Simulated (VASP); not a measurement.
Data:

```
CELL_PARAMETERS angstrom
      1.33565    -2.31342     0.00000
      1.33565     2.31342     0.00000
      0.00000     0.00000     4.85334
ATOMIC_POSITIONS crystal
  Zn 0.33333 0.66667 0.25000
  Zn 0.66667 0.33333 0.75000
```

Computed with PBE GGA, VASP's PBE PAW potentials (set 64) (plane waves; VASP 6.6.1). Run with 480 eV cut-off, 24×24×10 Γ-centred mesh, first-order Methfessel-Paxton smearing of 0.10 eV, potentials Zn.

Each row applies one change to this cell, which was relaxed at other settings and is not at equilibrium with these: it carries 1.97 GPa along c (first row), and c is held fixed in every row. The stresses of Zn are sensitive to the k-mesh, and only this one mesh was used, so their slopes are not converged elastic constants; at a fixed cut-off the stress holds a Pulay part, so it need not integrate to ΔE exactly. Stress is in GPa, positive when the cell is compressed.

```json
[
 {"change": "none", "ΔE (meV/atom)": "0.0", "σxx": "-0.08", "σyy": "-0.08", "σzz": "1.97", "largest shear component, with its sign (GPa)": "0.00", "largest force (eV/Å)": "0.000"},
 {"change": "biaxial strain of +0.5 % in the xy plane", "ΔE (meV/atom)": "0.4", "σxx": "-0.83", "σyy": "-0.83", "σzz": "1.06", "largest shear component, with its sign (GPa)": "0.00", "largest force (eV/Å)": "0.000"},
 {"change": "biaxial strain of -0.5 % in the xy plane", "ΔE (meV/atom)": "0.4", "σxx": "0.79", "σyy": "0.79", "σzz": "2.87", "largest shear component, with its sign (GPa)": "0.00", "largest force (eV/Å)": "0.000"},
 {"change": "biaxial strain of +1.0 % in the xy plane", "ΔE (meV/atom)": "1.5", "σxx": "-1.52", "σyy": "-1.52", "σzz": "0.20", "largest shear component, with its sign (GPa)": "0.00", "largest force (eV/Å)": "0.000"},
 {"change": "biaxial strain of -1.0 % in the xy plane", "ΔE (meV/atom)": "1.6", "σxx": "1.80", "σyy": "1.80", "σzz": "3.72", "largest shear component, with its sign (GPa)": "0.00", "largest force (eV/Å)": "0.000"},
 {"change": "biaxial strain of +1.5 % in the xy plane", "ΔE (meV/atom)": "3.1", "σxx": "-2.18", "σyy": "-2.18", "σzz": "-0.58", "largest shear component, with its sign (GPa)": "0.00", "largest force (eV/Å)": "0.000"},
 {"change": "biaxial strain of -1.5 % in the xy plane", "ΔE (meV/atom)": "3.9", "σxx": "2.95", "σyy": "2.95", "σzz": "4.48", "largest shear component, with its sign (GPa)": "0.00", "largest force (eV/Å)": "0.000"},
 {"change": "biaxial strain of +2.0 % in the xy plane", "ΔE (meV/atom)": "5.5", "σxx": "-2.83", "σyy": "-2.83", "σzz": "-1.24", "largest shear component, with its sign (GPa)": "0.00", "largest force (eV/Å)": "0.000"},
 {"change": "biaxial strain of -2.0 % in the xy plane", "ΔE (meV/atom)": "7.2", "σxx": "4.30", "σyy": "4.30", "σzz": "5.04", "largest shear component, with its sign (GPa)": "0.00", "largest force (eV/Å)": "0.000"},
 {"change": "biaxial strain of +2.5 % in the xy plane", "ΔE (meV/atom)": "8.5", "σxx": "-3.44", "σyy": "-3.44", "σzz": "-1.82", "largest shear component, with its sign (GPa)": "0.00", "largest force (eV/Å)": "0.000"},
 {"change": "biaxial strain of -2.5 % in the xy plane", "ΔE (meV/atom)": "11.9", "σxx": "5.87", "σyy": "5.87", "σzz": "5.42", "largest shear component, with its sign (GPa)": "0.00", "largest force (eV/Å)": "0.000"},
 {"change": "biaxial strain of +3.0 % in the xy plane", "ΔE (meV/atom)": "12.0", "σxx": "-4.00", "σyy": "-4.00", "σzz": "-2.38", "largest shear component, with its sign (GPa)": "0.00", "largest force (eV/Å)": "0.000"},
 {"change": "biaxial strain of -3.0 % in the xy plane", "ΔE (meV/atom)": "18.1", "σxx": "7.54", "σyy": "7.54", "σzz": "5.81", "largest shear component, with its sign (GPa)": "0.00", "largest force (eV/Å)": "0.000"}
]
```

Failed runs are left out, and for metals the shear rows, which the mesh's noise covers.

The compound is Zn in the hcp structure.
